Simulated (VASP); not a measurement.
Level of theory: rev-vdW-DF2, VASP's PBE PAW potentials (set 64) (plane waves; VASP).

Input for VASP

INCAR:
```
SYSTEM = TaC
PREC = Accurate; ENCUT = 520; LREAL = .FALSE.
LASPH = .TRUE.
EDIFF = 1E-6; NELM = 100; ALGO = Normal
LMAXMIX = 6
ISMEAR = 1; SIGMA = 0.1
GGA = MK; LUSE_VDW = .TRUE.; AGGAC = 0.0
PARAM1 = 0.1234568; PARAM2 = 0.7114; ZAB_VDW = -1.8867
IBRION = 2; NSW = 60; ISIF = 3
EDIFFG = -0.01
LWAVE = .FALSE.; LCHARG = .FALSE.
```

**POSCAR**
```
TaC
1.0
  0.0000000000   2.2300000000   2.2300000000
  2.2300000000   0.0000000000   2.2300000000
  2.2300000000   2.2300000000   0.0000000000
Ta C
1 1
Cartesian
  0.0000000000   0.0000000000   0.0000000000
  2.2300000000   2.2300000000   2.2300000000
```

File KPOINTS:
```
Automatic mesh
0
Gamma
13 13 13
0 0 0
```

POTCAR, in this order: Ta_pv C (PBE.64 set). Program: vasp_std.

The run wrote:

### OUTCAR
```
 ion  position               nearest neighbor table
   1  0.000  0.000  0.000-   2 2.23   2 2.23   2 2.23   2 2.23   2 2.23   2 2.23
   2  0.500  0.500  0.500-   1 2.23   1 2.23   1 2.23   1 2.23   1 2.23   1 2.23
  LATTYP: Found a face centered cubic cell.
 ALAT       =     4.4600000000
 Subroutine PRICEL returns:
 Original cell was already a primitive cell.
 Subroutine GETGRP returns: Found 48 space group operations
The static configuration has the point symmetry O_h .
The dynamic configuration has the point symmetry O_h .
 Subroutine INISYM returns: Found 48 space group operations
 Subroutine IBZKPT returns following result:
 Found     84 irreducible k-points:

 Following reciprocal coordinates:
            Coordinates               Weight
  0.000000  0.000000  0.000000      1.000000
  0.076923  0.000000  0.000000      8.000000
  0.153846  0.000000  0.000000      8.000000
  0.230769  0.000000  0.000000      8.000000
  0.307692  0.000000  0.000000      8.000000
  0.384615  0.000000  0.000000      8.000000
  0.461538  0.000000  0.000000      8.000000
  0.076923  0.076923  0.000000      6.000000
  0.153846  0.076923  0.000000     24.000000
  0.230769  0.076923  0.000000     24.000000
  0.307692  0.076923  0.000000     24.000000
  0.384615  0.076923  0.000000     24.000000
  0.461538  0.076923  0.000000     24.000000
 -0.461538  0.076923  0.000000     24.000000
 -0.384615  0.076923  0.000000     24.000000
 -0.307692  0.076923  0.000000     24.000000
 -0.230769  0.076923  0.000000     24.000000
 -0.153846  0.076923  0.000000     24.000000
 -0.076923  0.076923  0.000000     12.000000
  0.153846  0.153846  0.000000      6.000000
  0.230769  0.153846  0.000000     24.000000
  0.307692  0.153846  0.000000     24.000000
  0.384615  0.153846  0.000000     24.000000
  0.461538  0.153846  0.000000     24.000000
...
```

**OSZICAR**
```
       N       E                     dE             d eps       ncg     rms          rms(c)
DAV:   1     0.820627333767E+02    0.82063E+02   -0.83100E+03  1848   0.133E+03
DAV:   2    -0.194998722612E+02   -0.10156E+03   -0.97438E+02  2104   0.323E+02
DAV:   3    -0.226423169819E+02   -0.31424E+01   -0.30753E+01  2347   0.509E+01
DAV:   4    -0.226875441757E+02   -0.45227E-01   -0.44874E-01  2132   0.578E+00
DAV:   5    -0.226884871297E+02   -0.94295E-03   -0.93660E-03  2390   0.596E-01    0.249E+01
DAV:   6    -0.192623769552E+02    0.34261E+01   -0.16760E+01  2021   0.322E+01    0.946E+00
DAV:   7    -0.192041975465E+02    0.58179E-01   -0.34892E-01  2039   0.529E+00    0.583E+00
DAV:   8    -0.191807833907E+02    0.23414E-01   -0.69453E-02  2003   0.250E+00    0.430E-01
DAV:   9    -0.191793898430E+02    0.13935E-02   -0.12690E-02  2087   0.719E-01    0.203E-01
DAV:  10    -0.191791171771E+02    0.27267E-03   -0.19595E-03  2060   0.400E-01    0.294E-02
DAV:  11    -0.191791065542E+02    0.10623E-04   -0.59877E-05  2173   0.851E-02    0.187E-02
DAV:  12    -0.191791039937E+02    0.25604E-05   -0.12736E-05  2146   0.365E-02    0.816E-03
DAV:  13    -0.191791037637E+02    0.23002E-06   -0.38903E-07  1011   0.813E-03
   1 F= -.19179104E+02 E0= -.19178940E+02  d E =-.191791E+02
       N       E                     dE             d eps       ncg     rms          rms(c)
DAV:   1    -0.191878846978E+02   -0.87807E-02   -0.36218E-01  1866   0.863E+00    0.114E+00
DAV:   2    -0.191796433278E+02    0.82414E-02   -0.12787E-02  1890   0.146E+00    0.418E-01
DAV:   3    -0.191776034543E+02    0.20399E-02   -0.41086E-03  1992   0.711E-01    0.669E-02
DAV:   4    -0.191775009897E+02    0.10246E-03   -0.32251E-04  2191   0.221E-01    0.567E-02
DAV:   5    -0.191775055664E+02   -0.45767E-05   -0.23705E-05  2188   0.490E-02    0.646E-03
DAV:   6    -0.191775053833E+02    0.18306E-06   -0.91391E-07  1159   0.103E-02
   2 F= -.19177505E+02 E0= -.19177343E+02  d E =0.159838E-02
       N       E                     dE             d eps       ncg     rms          rms(c)
DAV:   1    -0.191845728131E+02   -0.70672E-02   -0.17847E-01  1860   0.601E+00    0.807E-01
DAV:   2    -0.191805035458E+02    0.40693E-02   -0.62203E-03  1887   0.103E+00    0.296E-01
DAV:   3    -0.191794828908E+02    0.10207E-02   -0.20821E-03  1980   0.516E-01    0.451E-02
DAV:   4    -0.191794416570E+02    0.41234E-04   -0.14447E-04  2229   0.147E-01    0.409E-02
DAV:   5    -0.191794478172E+02   -0.61602E-05   -0.11429E-05  2161   0.336E-02    0.435E-03
DAV:   6    -0.191794479125E+02   -0.95295E-07   -0.41271E-07  1017   0.743E-03
   3 F= -.19179448E+02 E0= -.19179285E+02  d E =-.344149E-03
```

File OUTCAR:
```
------------------------ aborting loop because EDIFF is reached ----------------------------------------
  FORCE on cell =-STRESS in cart. coord.  units (eV):
  Direction    XX          YY          ZZ          XY          YZ          ZX
  --------------------------------------------------------------------------------------
  Total        0.0003116      0.0003116      0.0003116      0.0000000      0.0000000      0.0000000
  in kB        0.0224211      0.0224211      0.0224211      0.0000000      0.0000000      0.0000000
  external PRESSURE =       0.0224211 kB  Pullay stress =       0.0000000 kB
  volume of cell :       22.26
      direct lattice vectors                 reciprocal lattice vectors
     0.000000000  2.232867092  2.232867092    -0.223927345  0.223927345  0.223927345
     2.232867092  0.000000000  2.232867092     0.223927345 -0.223927345  0.223927345
     2.232867092  2.232867092 -0.000000000     0.223927345  0.223927345 -0.223927345
  FREE ENERGIE OF THE ION-ELECTRON SYSTEM (eV)
  ---------------------------------------------------
  free  energy   TOTEN  =       -19.1794479125 eV

  energy  without entropy=      -19.1789587053  energy(sigma->0) =      -19.17928484

 reached required accuracy - stopping structural energy minimisation
```
(Selected blocks of OUTCAR.)

File CONTCAR:
```
TaC
   1.00000000000000
     0.0000000000000000    2.2328670919935676    2.2328670919935676
     2.2328670919935676    0.0000000000000000    2.2328670919935676
     2.2328670919935676    2.2328670919935676   -0.0000000000000000
  Ta              C
     1     1
Direct
     0.0000000000000000    0.0000000000000000    0.0000000000000000
     0.5000000000000000    0.5000000000000000    0.5000000000000000
```

The compound is TaC in the rock salt structure. This run relaxes it. Symmetry was kept, so distortions that lower it aren't found. The electron count is odd and the run is not spin-polarised, which forces a metal.
